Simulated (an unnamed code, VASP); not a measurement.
# Ga2SnSeS4 (1T-SnSSe under alpha-Ga2S3 ferroelectric layer, AA') in two plane-wave programs

One calculation is typed for both programs; each brings its own data sets. How far apart do they land? Of the first pair: The structure shown is the start of the unnamed-code relaxation below; VASP solves that cell, so the two are compared at the walk's first step.

Main program and level: unnamed code; plane waves, with VASP 6.6.1 beside it; PBE with D3(BJ).

**1. Starting point**

The cell holds 8 atoms: 1 Se, 1 Sn, 4 S and 2 Ga. Cell: a = 3.717 Å, b = 3.717 Å, c = 53.552 Å, α = 90.0°, β = 90.0°, γ = 120.0°. Vacuum lies along c.

**2. The unnamed code: relaxation, PBE with D3(BJ)**

The unnamed code runs on its default PAW (the set named soft_2) files.

The two programs are compared at the cell with which this relaxation starts, whose forces are those of its first step.

Contents of input.yaml:

```yaml
crystal:
  lattice:
    - [3.7175, 0.0, 0.0]
    - [-1.85875, 3.2194494386, 0.0]
    - [0.0, 0.0, 53.5521565075]
  atoms:
    - { symbol: Se, position: [0.6666666667, 0.3333333333, 0.3949420785] }
    - { symbol: Sn, position: [0.0, 0.0, 0.4164807785] }
    - { symbol: S, position: [0.3333333333, 0.6666666667, 0.4331827611] }
    - { symbol: S, position: [0.3333333333, 0.6666666667, 0.4892029141] }
    - { symbol: Ga, position: [0.0, 0.0, 0.5102572412] }
    - { symbol: S, position: [0.0, 0.0, 0.5526458236] }
    - { symbol: Ga, position: [0.6666666667, 0.3333333333, 0.5817161911] }
    - { symbol: S, position: [0.3333333333, 0.6666666667, 0.6050579215] }
  periodic: [true, true, false]
kpoints:
  mp_grid: { grid: [12, 12, 1] }
hamiltonian:
  xc: pbe
  dispersion: d3bj
scf:
  occupations: { method: fermi_dirac, width: 0.05 }
  convergence: { dr2_threshold: 1.0e-09 }
relax:
  f_tol: 0.004
  max_steps: 90
  cell: {}
output:
  write_potential: true
  write_density: true
  volumetric_format: npy
```

Launch:

```
$ dft run input.yaml --threads 4 --pin off --max-ram 8192MiB --backend cpu --events-out ev --progress --plain --runs-dir out
```

Numbers of over 12 decimals in the logs are rounded to 6 here.

What it wrote:

```text
Warning: relax.cell: scf.convergence.dr2_threshold = 1e-9 eV is looser than the 1.7712667732e-10 eV advised for a relaxation that steers and ends on the stress (1e-10 eV for each atom of the cell: 8, times the square of relax.cell.stress_2d_tol = 0.05 N/m over 21.3 Å (the atoms' height at the walk's start and 5 Å past either face), 2.353e-2 GPa, over a crystal's default 0.05). What an SCF threshold leaves in a stress goes as its square root, and in the free energy as the threshold itself, and one threshold admits the most on a small cell: [figures from the program's tests cut] Set scf.convergence.dr2_threshold to 1.7712667732e-10 eV or tighter. [rest of the remark cut]
Engine: dft, x86_64-unknown-linux-gnu
Pseudopotentials: kind: paw
Pseudopotential: Se, paw, valence charge 16, recommended cutoff 420 eV (normal), Se.paw
Pseudopotential: Sn, paw, valence charge 14, recommended cutoff 420 eV (normal), Sn.paw
Pseudopotential: S, paw, valence charge 6, recommended cutoff 420 eV (normal), S.paw
Pseudopotential: Ga, paw, valence charge 13, recommended cutoff 420 eV (normal), Ga.paw
Functional definition: PBE
  parameter kappa = 0.804
  parameter beta = 0.066725
  exchange = pbe_x(kappa = kappa, mu = beta*pi^2/3)
  correlation = pbe_c(beta = beta)
Crystal: 8 atoms, lattice volume = 640.928 Å³
Basis set: ecut = 420 eV, 12587 PW (Γ), exchange–correlation on 50×50×720 points (8 copies of the dense FFT grid, shifted against one another)
Bands: 48, of which v1, the nominal top of the filled ones, is band 40 counted from 1 (39 counted from 0)
Symmetry: 6 space group operations
Space group: P3m1 (ITA 156), of the structure as read, at distance tolerance 8.6e-5 Å
k-points: 19 of 144 (time reversal used)
Non-local potential: Se, projectors of the file, l = 0: 2, l = 1: 2, l = 2: 3, l = 3: 1
Non-local potential: Sn, projectors of the file, l = 0: 2, l = 1: 2, l = 2: 2, l = 3: 2
Non-local potential: S, projectors of the file, l = 0: 2, l = 1: 2, l = 2: 2
Non-local potential: Ga, projectors of the file, l = 0: 2, l = 1: 2, l = 2: 3, l = 3: 1
PAW form: soft (Blöchl's): semilocal exchange-correlation on the pseudo side does not see the compensation charge
PAW one-centre angular grid: Se, 590 points (default); XC on 64 Gauss nodes
PAW one-centre angular grid: Sn, 590 points (default); XC on 64 Gauss nodes
PAW one-centre angular grid: S, 110 points (default); XC on 64 Gauss nodes
PAW one-centre angular grid: Ga, 590 points (default); XC on 64 Gauss nodes
Initial density: superposition of atomic densities (neutral atoms: chi_scale 0, normalization atom), corrected by the library's trained network
Initial wavefunctions: pseudopotential atomic-orbital guess
Functional: x = pbe(κ = 0.804, μ = 0.219515), c = pbe(β = 0.066725)
SCF iter   1: F=—  HF=-22670.052654 eV  |F-HF|=—  |Δ(HF+E_count)|=         —  Δρ=1.77e-3  dr2=8.28e-2  ethr=1.77e-3  ⟨swp⟩=20.4  Hψ=6883  notcnv=0  defer=3
preconditioner: auto → Resta (q_TF=auto, 1.929 Å⁻¹)  ε∞=1.7  [insulator: Δε(μ)=1.358 eV  Ē_g=14.429 eV  σ=0.050 eV  W_gap=1.00  n_scr=32 (ndim 8)  ℏωp=12.3 eV  f_vac=0.722  D(μ)=0.00/eV (n_scr^D=0)  ε∞_Penn≈1.7  vacuum switching on, ρ_ref=1.5e-2 e/Å³]
SCF iter   2: F=—  HF=-22670.062111 eV  |F-HF|=—  |Δ(HF+E_count)|=   9.46e-3  Δρ=1.68e-3  dr2=2.68e-1  ethr=1.03e-4  ⟨swp⟩=4.2  Hψ=2163  notcnv=0  defer=47
SCF iter   3: F=—  HF=-22670.041740 eV  |F-HF|=—  |Δ(HF+E_count)|=   2.04e-2  Δρ=6.75e-4  dr2=3.21e-2  ethr=1.03e-4  ⟨swp⟩=3.7  Hψ=1327  notcnv=0  defer=43
SCF iter   4: F=—  HF=-22670.039260 eV  |F-HF|=—  |Δ(HF+E_count)|=   2.48e-3  Δρ=3.00e-4  dr2=2.11e-3  ethr=4.02e-5  ⟨swp⟩=2.7  Hψ=1198  notcnv=0  defer=38
SCF iter   5: F=—  HF=-22670.039277 eV  |F-HF|=—  |Δ(HF+E_count)|=   1.73e-5  Δρ=1.43e-4  dr2=1.23e-4  ethr=2.63e-6  ⟨swp⟩=3.0  Hψ=1625  notcnv=0  defer=38
SCF iter   6: F=—  HF=-22670.039376 eV  |F-HF|=—  |Δ(HF+E_count)|=   9.92e-5  Δρ=5.82e-5  dr2=3.91e-5  ethr=1.54e-7  ⟨swp⟩=3.2  Hψ=1941  notcnv=0  defer=37
SCF iter   7: F=—  HF=-22670.039435 eV  |F-HF|=—  |Δ(HF+E_count)|=   5.89e-5  Δρ=2.14e-5  dr2=1.36e-5  ethr=4.89e-8  ⟨swp⟩=2.9  Hψ=1812  notcnv=0  defer=37
SCF iter   8: F=—  HF=-22670.039436 eV  |F-HF|=—  |Δ(HF+E_count)|=   1.32e-6  Δρ=1.05e-5  dr2=1.40e-6  ethr=1.70e-8  ⟨swp⟩=2.8  Hψ=1414  notcnv=0  defer=37
[...]
eigensolver tolerance schedule: the retry pair's looser diagonalisation over-reported the residual by 1010.13 of it (diagonalisation noise at 0.30 of the residual, at the tolerance the schedule requests for it); recorded, not acted on — ethr = c·dr2/N_el stays at c = 1.0e-1
preconditioner: auto → LDOS  [insulator: Δε(μ)=0.335 eV  Ē_g=14.189 eV  σ=0.050 eV  W_gap=0.92  n_scr=32 (ndim 8)  ℏωp=12.5 eV  f_vac=0.699  D(μ)=0.11/eV (n_scr^D=2)  ε∞_Penn≈1.8  β→1.0]
SCF iter   2: F=—  HF=-22673.623079 eV  |F-HF|=—  |Δ(HF+E_count)|=   6.48e-6  Δρ=1.18e-5  dr2=5.66e-7  ethr=7.01e-10  ⟨swp⟩=4.7  Hψ=3137  notcnv=0
SCF iter   3: F=—  HF=-22673.623079 eV  |F-HF|=—  |Δ(HF+E_count)|=   4.07e-7  Δρ=6.17e-6  dr2=3.55e-7  ethr=7.01e-10  ⟨swp⟩=2.1  Hψ=1674  notcnv=0
SCF iter   4: F=—  HF=-22673.623079 eV  |F-HF|=—  |Δ(HF+E_count)|=   1.74e-7  Δρ=2.25e-6  dr2=3.96e-8  ethr=4.43e-10  ⟨swp⟩=3.0  Hψ=1775  notcnv=0
SCF iter   5: F=—  HF=-22673.623079 eV  |F-HF|=—  |Δ(HF+E_count)|=   2.30e-8  Δρ=4.60e-7  dr2=4.07e-9  ethr=4.95e-11  ⟨swp⟩=2.9  Hψ=1644  notcnv=0
SCF iter   6: F=-22673.623079 eV  HF=-22673.623079 eV  |F-HF|=3.35e-10  |Δ(HF+E_count)|=  5.02e-10  Δρ=1.50e-7  dr2=2.25e-10  ethr=1.25e-12  ⟨swp⟩=13.7  Hψ=8364  notcnv=0
SCF 12 converged in 6 iterations: F = -22673.623079 eV  dr2 = 2.25e-10
relax step  12: F+E_penalty+E_count = -22673.62307884 eV  Δ(F+E_penalty+E_count) = +1.220e-3 eV  max|allowed force component| = 2.949e-3 eV/Å  Δτ_max = 0.0000 Å  P = -0.003 N/m  Ω = 620.631 Å³  fix = [c, alpha, beta]  reactions: c -0.000 N/m  stress off target by 3.21e-3 N/m on what of the cell is left free  SCF on the basis re-selected at this cell (its energy is not comparable with the rows above)  (6 SCF iters)
basis re-selected at this cell: Δ(F+E_penalty+E_count) = +1.220e-3 eV, ΔP = -0.024 N/m vs the last step (what re-selecting the basis moved, of the pressure what is left beyond the Pulay correction that the steps carried, after the strain that the cell walked since its last selection, with what the two solves' SCF thresholds leave and, on support functions, any second-order correction that the steps lacked; it is no m [...]
WARN: The output density's exchange-correlation potential varies sharply where the density is thin. Do not read a vacuum level from v_tot or v_xc, or from such a field of the output density. On a cell that repeats whose density bears no net charge and no dipole along the vacuum's axis use v_es (v_loc + v_h of the components); under efield.dipole_correction with no amplitude use v_es + v_field, which holds any externa [...]
SCF converged after 6 iterations
Free energy (F): -22673.623079 eV
Harris-Foulkes:  -22673.623079 eV  (|F-HF|=3.35e-10)
Internal energy: -22673.621659 eV  (E = F + TS)
E sigma→0 (E₀):  -22673.622369 eV
Entropy (-TS):   -0.001420 eV (-0.177 meV/atom)
Fermi energy:    -5.879801 eV
--- Per-component energies (eV) ---
  E_band       = -1682.503781
  E_kinetic    = 963.298814
  E_local      = -412137.791043  (includes V_loc(G=0)·N_el)
  E_nonlocal   = 343.319703
  E_hartree    = 205401.925550
  E_xc         = -1009.488978
  E_vxc        = -655.554764  (∫ρ·V_xc dr)
  E_paw        = -12439.359736  (= ΣΔE_a)
  E_vpaw       = -999.625617  (= ΣTr[D̂ρ^β])
  E_aug_tail   = -0.000827  (compensation charges beyond the density's cutoff)
  E_ewald      = 196206.574887
  E_disp       = -2.100030  (pairwise vdW)
  E_smearing   = -0.001420  (= −TS)
  E_closure    = 0.000000  (closes the sum)
  Σ components = -22673.623079   (vs F -22673.623079, Δ=0.00e0)
--- Forces (eV/Å), atoms counted from 1 ---
  atom   1  Se     0.00000000    -0.00000000    -0.00035287
  atom   2  Sn     0.00000000    -0.00000000    -0.00235914
  atom   3  S     -0.00000000     0.00000000     0.00253081
  atom   4  S      0.00000000     0.00000000    -0.00086611
  atom   5  Ga    -0.00000000    -0.00000000     0.00122919
  atom   6  S      0.00000000     0.00000000    -0.00294887
  atom   7  Ga     0.00000000     0.00000000     0.00018808
  atom   8  S      0.00000000    -0.00000000     0.00257647
  max |Σ_I F_I| component: 2.43e-6 eV/Å
--- 2D stress c σ (N/m, compression-positive) ---
       -0.003213      -0.000000      -0.000000
        0.000000      -0.003213      -0.000000
       -0.000000      -0.000000      -0.000000
  P = ½ c Tr σ = -0.0032 N/m
--- Band table (eV; the first three rows and the last of 19) ---
  k-point 0: bands = [... 36 lower, -6.4053, -6.4053, -6.3088, -6.3088, -4.7240, -4.3284, -3.1787, -3.0886, ... 4 higher]
  k-point 1: bands = [... 36 lower, -6.7088, -6.5315, -6.4275, -6.1401, -4.3681, -3.9684, -2.8664, -2.6452, ... 4 higher]
  k-point 2: bands = [... 36 lower, -7.1222, -6.7232, -6.6422, -6.0787, -4.1185, -3.4918, -2.6943, -2.4275, ... 4 higher]
  k-point 18: bands = [... 36 lower, -7.8551, -7.8022, -7.7364, -6.3373, -4.7616, -3.4113, -2.6791, -1.5306, ... 4 higher]
  the weakly bound empty levels are not read free of the cell's end (no_gap_told)
--- Relaxed structure (11 steps of the walk, 11 accepted, 1 SCFs on fresh bases) ---
  F+E_penalty+E_count = -22673.62307884 eV   max|allowed force component| = 2.949e-3 eV/Å   (the final SCF, on the basis selected at the relaxed cell)
  cell:  # Å, volume = 620.6312 Å³
    - [3.658163, -2.195925478165035e-18, 0]
    - [-1.829081, 3.168062, 0]
    - [0, 0, 53.5521565075]
  atoms:
    - { symbol: Se, position: [0.666667, 0.333333, 0.372528] }
    - { symbol: Sn, position: [-9.952979647063891e-17, 1.7347234759768077e-17, 0.403329] }
    - { symbol: S, position: [0.333333, 0.666667, 0.431181] }
    - { symbol: S, position: [0.333333, 0.666667, 0.499585] }
    - { symbol: Ga, position: [-8.79430157801003e-17, 1.734723475976807e-17, 0.518840] }
    - { symbol: S, position: [-8.858169532918408e-17, 1.734723475976807e-17, 0.560031] }
    - { symbol: Ga, position: [0.666667, 0.333333, 0.588467] }
    - { symbol: S, position: [0.333333, 0.666667, 0.609525] }
```

Elapsed: 7.9 min, on 4 threads of Intel Xeon at 2.50GHz (Skylake/Cascade Lake), shared host; peak memory 1.3 GiB.

Reading the cycles: dr2 is the Hartree energy of the density residual (eV), the measure of convergence; HF is the Harris–Foulkes estimate of the energy, which meets the free energy F at convergence.

(Part 1 of 2 ends here.)

[Lines on the potential files, build, host, timing and source positions are cut from VASP's logs without a mark.]

[Logs are printed without paths, hosts, clocks, repeated set-up lines and the standing remarks that a program may print on its own settings, such as how far it seeks lower states.]

[Hosts, paths, dates, database ids (printed as entryN), source tags and the programs' standing remarks are cut or masked in the printed files.]

[VASP runs that did not converge can be left out without a line of their own.]
